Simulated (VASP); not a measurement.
Computed with PBE GGA, VASP's PBE PAW potentials (set 64) (plane waves; VASP).

A VASP calculation is set up with these files.

File KPOINTS:
```
k-points along high-symmetry lines
10
Line-mode
Reciprocal
  0.000000   0.000000   0.000000 ! GAMMA
  0.500000  -0.000000   0.000000 ! M

  0.500000  -0.000000   0.000000 ! M
  0.333333   0.333333   0.000000 ! K

  0.333333   0.333333   0.000000 ! K
  0.000000   0.000000   0.000000 ! GAMMA

  0.000000   0.000000   0.000000 ! GAMMA
  0.000000   0.000000   0.500000 ! A

  0.000000   0.000000   0.500000 ! A
  0.500000  -0.000000   0.500000 ! L

  0.500000  -0.000000   0.500000 ! L
  0.333333   0.333333   0.500000 ! H

  0.333333   0.333333   0.500000 ! H
  0.000000   0.000000   0.500000 ! A

  0.500000  -0.000000   0.500000 ! L
  0.500000  -0.000000   0.000000 ! M

  0.333333   0.333333   0.500000 ! H
  0.333333   0.333333   0.000000 ! K
```

POSCAR:
```
TiS2
1
    1.7036128782    -2.9507444334     0.0000000000
    1.7036128782     2.9507444334    -0.0000000000
   -0.0000000000     0.0000000000     6.1455735373
Ti S
1 2
Direct
  0.0000000000   0.0000000000   0.0000000000
  0.3333330000   0.6666670000   0.2317725340
  0.6666670000   0.3333330000   0.7682274660
```

**INCAR**
```
# general
SYSTEM =TiS2
PREC   =Accurate
ENCUT  =400
LREAL  =.FALSE.
LASPH  =.TRUE.
ICHARG =11

# electronic loop
EDIFF  =1E-7
NELM   =100
ALGO   =Normal
LMAXMIX=4

# smearing
ISMEAR =0
SIGMA  =0.05

# functional
GGA    =PE

# output
LWAVE  =.FALSE.
LCHARG =.FALSE.
LORBIT =11
```

POTCAR, in this order: Ti_sv S (PBE.64 set). Program: vasp_std. Read from the step before: CHGCAR.

Output of the run:

### OSZICAR
```
       N       E                     dE             d eps       ncg     rms          rms(c)
DAV:   1     0.172917040028E+03    0.17292E+03   -0.10687E+04  2904   0.126E+03
DAV:   2    -0.427537733445E+01   -0.17719E+03   -0.17558E+03  3448   0.337E+02
DAV:   3    -0.187194402580E+02   -0.14444E+02   -0.14066E+02  4472   0.932E+01
DAV:   4    -0.191484969713E+02   -0.42906E+00   -0.42040E+00  3648   0.153E+01
DAV:   5    -0.191660919507E+02   -0.17595E-01   -0.17572E-01  4400   0.260E+00
DAV:   6    -0.191663236343E+02   -0.23168E-03   -0.23167E-03  3848   0.269E-01
DAV:   7    -0.191663293671E+02   -0.57329E-05   -0.57330E-05  4536   0.360E-02
DAV:   8    -0.191663294631E+02   -0.95935E-07   -0.95845E-07  3824   0.398E-03
   1 F= -.19166329E+02 E0= -.19162646E+02  d E =-.736691E-02
```

File OUTCAR:
```
 val. band max:        4.6724954053   @ k =   0.0000   0.0000   0.1667

 cond. band min:       4.6813660025   @ k =   0.0000   0.0000   0.1111



 k-point     1 :       0.0000    0.0000    0.0000
  band No.  band energies     occupation
      1     -53.0701      2.00000
      2     -29.3023      2.00000
      3     -29.2512      2.00000
      4     -29.2512      2.00000
      5      -8.9766      2.00000
      6      -7.5733      2.00000
      7      -0.4002      2.00000
      8       1.8839      2.00000
      9       1.8839      2.00000
     10       4.0876      2.00000
     11       4.6892      0.81812
     12       4.6892      0.81796
     13       5.0880      0.00000
     14       5.0880      0.00000
     15       5.5141      0.00000
     16       8.1694      0.00000

 k-point     2 :       0.0556    0.0000    0.0000
  band No.  band energies     occupation
      1     -53.0697      2.00000
      2     -29.3015      2.00000
      3     -29.2551      2.00000
      4     -29.2521      2.00000
      5      -8.9404      2.00000
      6      -7.5632      2.00000
      7      -0.3561      2.00000
      8       1.7957      2.00000
      9       1.8972      2.00000
     10       4.1334      2.00000
     11       4.3054      2.00000
     12       4.4550      2.00000
     13       5.2165      0.00000
     14       5.3127      0.00000
     15       5.5916      0.00000
     16       8.0513      0.00000

 k-point     3 :       0.1111    0.0000    0.0000
  band No.  band energies     occupation
      1     -53.0685      2.00000
      2     -29.2993      2.00000
      3     -29.2664      2.00000
      4     -29.2547      2.00000
      5      -8.8339      2.00000
      6      -7.5339      2.00000
      7      -0.2264      2.00000
      8       1.5758      2.00000
      9       1.9333      2.00000
     10       3.6253      2.00000
     11       4.1104      2.00000
     12       4.2042      2.00000
     13       5.2329      0.00000
     14       5.6239      0.00000
...
```

The density is held fixed in this step, so its total energy and stress have no physical meaning. Without a dispersion term in the relaxation, distances and binding between the weakly bound layers, chains or molecules are unreliable, and so is what depends on them.

The compound is TiS2 in the 1T layered structure. It was relaxed first, which changed the volume by +8 %.
